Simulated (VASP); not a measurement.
Level of theory: PBE GGA, VASP's PBE PAW potentials (set 64) (plane waves; VASP).

A VASP calculation is set up with these files.

**POSCAR**
```
W(100) slab
1
    3.1871801192    -0.0000000000    -0.0000000000
   -0.0000000000     3.1871801192     0.0000000000
    0.0000000000     0.0000000000    31.0649201489
W
10
Direct
  0.5000000000   0.0000000000   0.2691560000
  0.0000000000   0.5000000000   0.3204550000
  0.5000000000   0.0000000000   0.3717530000
  0.0000000000   0.5000000000   0.4230520000
  0.5000000000   0.0000000000   0.4743510000
  0.0000000000   0.5000000000   0.5256490000
  0.5000000000   0.0000000000   0.5769480000
  0.0000000000   0.5000000000   0.6282470000
  0.5000000000   0.0000000000   0.6795450000
  0.0000000000   0.5000000000   0.7308440000
```

KPOINTS:
```
Automatic mesh
0
Gamma
9 9 1
0 0 0
```

**INCAR**
```
! general
SYSTEM  = W(100) slab
PREC    = Normal
ENCUT   = 400   ! plane-wave cut-off (eV)
LREAL   = .False.   ! projection in real space or not
LASPH   = .True.

! electronic loop
EDIFF   = 1E-5   ! SCF stop (eV)
NELM    = 100   ! most electronic steps
NELMIN  = 4
ALGO    = Normal   ! blocked Davidson
LMAXMIX = 6   ! l cut-off of mixed one-centre charges

! smearing
ISMEAR  = 1   ! Methfessel-Paxton
SIGMA   = 0.1   ! width (eV)

! functional
GGA     = PE   ! PBE

! ions
IBRION  = 2   ! conjugate gradients
NSW     = 50   ! most ionic steps
ISIF    = 2
EDIFFG  = -0.03

! output
LWAVE   = .True.
LCHARG  = .False.

! other
LDIPOL  = .True.
IDIPOL  = 3
DIPOL   = 0.5 0.5 0.5
```

POTCAR, in this order: W_sv (PBE.64 set). Program: vasp_std.

Output

OSZICAR:
```
...
DAV:   8    -0.124436637075E+03    0.49718E-05   -0.35994E-05  2352   0.386E-02
   6 F= -.12443664E+03 E0= -.12443845E+03  d E =-.742579E-02
       N       E                     dE             d eps       ncg     rms          rms(c)
DAV:   1    -0.124436312650E+03    0.32940E-03   -0.28663E-02  2800   0.147E+00    0.592E-02
DAV:   2    -0.124436752357E+03   -0.43971E-03   -0.47267E-03  2780   0.317E-01    0.505E-02
DAV:   3    -0.124436789737E+03   -0.37381E-04   -0.51230E-04  3208   0.176E-01    0.437E-02
DAV:   4    -0.124436736915E+03    0.52823E-04   -0.28791E-04  2828   0.131E-01    0.260E-02
DAV:   5    -0.124436734615E+03    0.23001E-05   -0.58881E-05  2520   0.614E-02
   7 F= -.12443673E+03 E0= -.12443852E+03  d E =-.752333E-02
       N       E                     dE             d eps       ncg     rms          rms(c)
DAV:   1    -0.124425557221E+03    0.11180E-01   -0.92630E-01  2760   0.897E+00    0.286E-01
DAV:   2    -0.124441205476E+03   -0.15648E-01   -0.16930E-01  2648   0.187E+00    0.198E-01
DAV:   3    -0.124442771924E+03   -0.15664E-02   -0.17727E-02  3352   0.108E+00    0.206E-01
DAV:   4    -0.124440551658E+03    0.22203E-02   -0.72726E-03  3432   0.621E-01    0.936E-02
DAV:   5    -0.124440599587E+03   -0.47929E-04   -0.11143E-03  2924   0.208E-01    0.347E-02
DAV:   6    -0.124440593735E+03    0.58525E-05   -0.21413E-04  3136   0.124E-01    0.206E-02
DAV:   7    -0.124440582417E+03    0.11318E-04   -0.74981E-05  2544   0.712E-02    0.768E-03
DAV:   8    -0.124440583934E+03   -0.15170E-05   -0.94026E-06  1748   0.205E-02
   8 F= -.12444058E+03 E0= -.12444240E+03  d E =-.384932E-02
       N       E                     dE             d eps       ncg     rms          rms(c)
DAV:   1    -0.124376725125E+03    0.63857E-01   -0.41413E+00  2772   0.190E+01    0.606E-01
DAV:   2    -0.124446723628E+03   -0.69999E-01   -0.75720E-01  2616   0.397E+00    0.418E-01
DAV:   3    -0.124453059711E+03   -0.63361E-02   -0.76439E-02  3376   0.233E+00    0.428E-01
DAV:   4    -0.124443848446E+03    0.92113E-02   -0.31782E-02  3376   0.128E+00    0.200E-01
DAV:   5    -0.124444064009E+03   -0.21556E-03   -0.53100E-03  2980   0.469E-01    0.806E-02
DAV:   6    -0.124444014231E+03    0.49778E-04   -0.11585E-03  3256   0.293E-01    0.447E-02
DAV:   7    -0.124443951865E+03    0.62367E-04   -0.36628E-04  3096   0.154E-01    0.167E-02
DAV:   8    -0.124443957838E+03   -0.59734E-05   -0.45237E-05  2476   0.386E-02
   9 F= -.12444396E+03 E0= -.12444581E+03  d E =-.722322E-02
       N       E                     dE             d eps       ncg     rms          rms(c)
DAV:   1    -0.124440880244E+03    0.30716E-02   -0.33316E-01  2772   0.543E+00    0.167E-01
DAV:   2    -0.124446149320E+03   -0.52691E-02   -0.57953E-02  2668   0.111E+00    0.109E-01
DAV:   3    -0.124446698538E+03   -0.54922E-03   -0.53857E-03  3360   0.574E-01    0.116E-01
DAV:   4    -0.124446017739E+03    0.68080E-03   -0.21718E-03  3460   0.350E-01    0.537E-02
DAV:   5    -0.124446041377E+03   -0.23639E-04   -0.26245E-04  2756   0.103E-01    0.169E-02
DAV:   6    -0.124446041360E+03    0.17393E-07   -0.31373E-05  2248   0.353E-02
  10 F= -.12444604E+03 E0= -.12444793E+03  d E =-.208352E-02
       N       E                     dE             d eps       ncg     rms          rms(c)
DAV:   1    -0.124403495831E+03    0.42546E-01   -0.29964E+00  2772   0.163E+01    0.503E-01
DAV:   2    -0.124451315911E+03   -0.47820E-01   -0.52188E-01  2640   0.334E+00    0.337E-01
DAV:   3    -0.124456097886E+03   -0.47820E-02   -0.52082E-02  3344   0.186E+00    0.363E-01
DAV:   4    -0.124449703521E+03    0.63944E-02   -0.20272E-02  3452   0.105E+00    0.166E-01
DAV:   5    -0.124449912649E+03   -0.20913E-03   -0.25761E-03  2892   0.329E-01    0.592E-02
DAV:   6    -0.124449905871E+03    0.67785E-05   -0.38051E-04  3152   0.159E-01    0.240E-02
DAV:   7    -0.124449898315E+03    0.75559E-05   -0.16784E-04  3060   0.114E-01    0.134E-02
DAV:   8    -0.124449896057E+03    0.22577E-05   -0.31511E-05  2264   0.442E-02
  11 F= -.12444990E+03 E0= -.12445189E+03  d E =-.593822E-02
       N       E                     dE             d eps       ncg     rms          rms(c)
DAV:   1    -0.124259617183E+03    0.19028E+00   -0.11980E+01  2768   0.326E+01    0.101E+00
DAV:   2    -0.124452961373E+03   -0.19334E+00   -0.20991E+00  2520   0.672E+00    0.686E-01
DAV:   3    -0.124472446616E+03   -0.19485E-01   -0.22437E-01  3344   0.393E+00    0.768E-01
DAV:   4    -0.124445717740E+03    0.26729E-01   -0.86904E-02  3416   0.210E+00    0.340E-01
DAV:   5    -0.124446589530E+03   -0.87179E-03   -0.11867E-02  2992   0.743E-01    0.141E-01
DAV:   6    -0.124446490567E+03    0.98964E-04   -0.23272E-03  3188   0.396E-01    0.575E-02
DAV:   7    -0.124446393395E+03    0.97172E-04   -0.91812E-04  3240   0.262E-01    0.262E-02
DAV:   8    -0.124446393759E+03   -0.36442E-06   -0.13355E-04  2940   0.827E-02    0.125E-02
DAV:   9    -0.124446401015E+03   -0.72557E-05   -0.23424E-05  1968   0.333E-02
  12 F= -.12444640E+03 E0= -.12444856E+03  d E =-.244318E-02
       N       E                     dE             d eps       ncg     rms          rms(c)
DAV:   1    -0.124345703571E+03    0.10069E+00   -0.67556E+00  2768   0.245E+01    0.757E-01
DAV:   2    -0.124452310042E+03   -0.10661E+00   -0.11772E+00  2528   0.502E+00    0.492E-01
DAV:   3    -0.124463113639E+03   -0.10804E-01   -0.10431E-01  3360   0.242E+00    0.515E-01
DAV:   4    -0.124450026907E+03    0.13087E-01   -0.41459E-02  3428   0.165E+00    0.245E-01
DAV:   5    -0.124450487741E+03   -0.46083E-03   -0.55952E-03  2872   0.435E-01    0.693E-02
DAV:   6    -0.124450488725E+03   -0.98318E-06   -0.10469E-03  3224   0.216E-01    0.450E-02
DAV:   7    -0.124450455051E+03    0.33673E-04   -0.35088E-04  3136   0.158E-01    0.144E-02
DAV:   8    -0.124450451679E+03    0.33728E-05   -0.53241E-05  2488   0.613E-02
  13 F= -.12445045E+03 E0= -.12445249E+03  d E =-.649384E-02
       N       E                     dE             d eps       ncg     rms          rms(c)
DAV:   1    -0.124450015116E+03    0.43994E-03   -0.28284E-02  2776   0.159E+00    0.480E-02
DAV:   2    -0.124450473309E+03   -0.45819E-03   -0.49331E-03  2680   0.330E-01    0.342E-02
DAV:   3    -0.124450510065E+03   -0.36756E-04   -0.56804E-04  3232   0.191E-01    0.355E-02
DAV:   4    -0.124450448302E+03    0.61764E-04   -0.17870E-04  2688   0.102E-01    0.161E-02
DAV:   5    -0.124450452428E+03   -0.41268E-05   -0.21894E-05  1940   0.293E-02
  14 F= -.12445045E+03 E0= -.12445250E+03  d E =-.649459E-02
       N       E                     dE             d eps       ncg     rms          rms(c)
DAV:   1    -0.124449757823E+03    0.69048E-03   -0.76062E-02  2772   0.250E+00    0.916E-02
DAV:   2    -0.124450926113E+03   -0.11683E-02   -0.12911E-02  2660   0.516E-01    0.683E-02
DAV:   3    -0.124451037159E+03   -0.11105E-03   -0.10414E-03  3296   0.240E-01    0.640E-02
DAV:   4    -0.124450916900E+03    0.12026E-03   -0.61987E-04  3296   0.194E-01    0.361E-02
DAV:   5    -0.124450914590E+03    0.23097E-05   -0.10716E-04  2864   0.778E-02    0.104E-02
DAV:   6    -0.124450910756E+03    0.38342E-05   -0.29661E-05  2220   0.461E-02
  15 F= -.12445091E+03 E0= -.12445302E+03  d E =-.458327E-03
       N       E                     dE             d eps       ncg     rms          rms(c)
DAV:   1    -0.124450329991E+03    0.58460E-03   -0.44454E-02  2768   0.191E+00    0.700E-02
DAV:   2    -0.124451007890E+03   -0.67790E-03   -0.75934E-03  2660   0.394E-01    0.519E-02
DAV:   3    -0.124451065581E+03   -0.57692E-04   -0.51988E-04  3224   0.165E-01    0.468E-02
DAV:   4    -0.124451011380E+03    0.54201E-04   -0.34932E-04  2948   0.146E-01    0.286E-02
DAV:   5    -0.124451008546E+03    0.28346E-05   -0.68629E-05  2512   0.665E-02
  16 F= -.12445101E+03 E0= -.12445317E+03  d E =-.556117E-03
```

OUTCAR:
```
------------------------ aborting loop because EDIFF is reached ----------------------------------------
  FORCE on cell =-STRESS in cart. coord.  units (eV):
  Direction    XX          YY          ZZ          XY          YZ          ZX
  --------------------------------------------------------------------------------------
  Total       -3.1934108     -3.1934108     -0.1569628      0.0000000     -0.0000000      0.0000000
  in kB      -16.2136916    -16.2136916     -0.7969370      0.0000000     -0.0000000      0.0000000
  external PRESSURE =     -11.0747734 kB  Pullay stress =       0.0000000 kB
  volume of cell :      315.56
      direct lattice vectors                 reciprocal lattice vectors
     3.187180119  0.000000000  0.000000000     0.313756977  0.000000000  0.000000000
     0.000000000  3.187180119  0.000000000     0.000000000  0.313756977  0.000000000
     0.000000000  0.000000000 31.064920149     0.000000000  0.000000000  0.032190651
 POSITION                                       TOTAL-FORCE (eV/Angst)
 -----------------------------------------------------------------------------------
      1.59359      0.00000      8.53831         0.000000      0.000000      0.011362
      0.00000      1.59359      9.94290         0.000000     -0.000000     -0.015433
      1.59359      3.18718     11.56859        -0.000000     -0.000000      0.008529
      0.00000      1.59359     13.15091         0.000000      0.000000     -0.008581
      1.59359      0.00000     14.74395         0.000000      0.000000     -0.006849
      0.00000      1.59359     16.32098         0.000000     -0.000000      0.006849
      1.59359      3.18718     17.91401         0.000000     -0.000000      0.008581
      0.00000      1.59359     19.49633         0.000000     -0.000000     -0.008529
      1.59359      0.00000     21.12202         0.000000     -0.000000      0.015433
      0.00000      1.59359     22.52662         0.000000     -0.000000     -0.011362
 -----------------------------------------------------------------------------------
    total drift:                                0.000000      0.000000     -0.000000
  FREE ENERGIE OF THE ION-ELECTRON SYSTEM (eV)
  ---------------------------------------------------
  free  energy   TOTEN  =      -124.4510085457 eV

  energy  without entropy=     -124.4574816443  energy(sigma->0) =     -124.45316625

 reached required accuracy - stopping structural energy minimisation
```
(Selected blocks of OUTCAR.)

File CONTCAR:
```
W(100) slab
   1.00000000000000
     3.1871801192000002    0.0000000000000000    0.0000000000000000
     0.0000000000000000    3.1871801192000002    0.0000000000000000
     0.0000000000000000    0.0000000000000000   31.0649201489000006
  W
    10
Direct
     0.5000000000000000    0.0000000000000000    0.2748535985820393
     0.0000000000000000    0.5000000000000000    0.3200685105104799
     0.5000000000000000    1.0000000000000000    0.3724004399230361
     0.0000000000000000    0.5000000000000000    0.4233362741036736
     0.5000000000000000    0.0000000000000000    0.4746171867564954
     0.0000000000000000    0.5000000000000000    0.5253828132435047
     0.5000000000000000    1.0000000000000000    0.5766637258963266
     0.0000000000000000    0.5000000000000000    0.6275995600769642
     0.5000000000000000    0.0000000000000000    0.6799314894895202
     0.0000000000000000    0.5000000000000000    0.7251464014179608
```

**OUTCAR**
```
 val. band max:        3.6638025806   @ k =   0.3333   0.1111   0.0000

 cond. band min:       3.7139412218   @ k =   0.3333   0.3333   0.0000


 Fermi energy:         3.7118969218

 k-point     1 :       0.0000    0.0000    0.0000
  band No.  band energies     occupation
      1     -70.4535      2.00000
      2     -70.3944      2.00000
      3     -70.3741      2.00000
      4     -70.3324      2.00000
      5     -70.2412      2.00000
      6     -70.2306      2.00000
      7     -70.1746      2.00000
      8     -70.1745      2.00000
      9     -70.0024      2.00000
     10     -70.0024      2.00000
     11     -34.8943      2.00000
     12     -34.8631      2.00000
     13     -34.8631      2.00000
     14     -34.8451      2.00000
     15     -34.8011      2.00000
     16     -34.7634      2.00000
     17     -34.7634      2.00000
     18     -34.6843      2.00000
     19     -34.6843      2.00000
     20     -34.6768      2.00000
     21     -34.6136      2.00000
     22     -34.5695      2.00000
     23     -34.5541      2.00000
     24     -34.5541      2.00000
     25     -34.4480      2.00000
     26     -34.4480      2.00000
     27     -34.3778      2.00000
     28     -34.3231      2.00000
     29     -34.3231      2.00000
     30     -34.1989      2.00000
     31     -34.1560      2.00000
     32     -34.1560      2.00000
     33     -34.0714      2.00000
     34     -34.0714      2.00000
     35     -34.0262      2.00000
     36     -33.9956      2.00000
     37     -33.8463      2.00000
     38     -33.8463      2.00000
     39     -33.8458      2.00000
     40     -33.8458      2.00000
     41      -5.5633      2.00000
     42      -4.9544      2.00000
     43      -4.0673      2.00000
     44      -2.9218      2.00000
     45      -1.8458      2.00000
     46      -1.7793      2.00000
     47      -1.7476      2.00000
     48      -1.5661      2.00000
     49      -1.2497      2.00000
     50      -1.1233      2.00000
     51      -0.9387      2.00000
...
```

Unless said otherwise, spin-orbit coupling is left out, though it shifts the bands of the heavy elements here.

The cell is a thin slab with vacuum, built from W (bcc): (100) face.
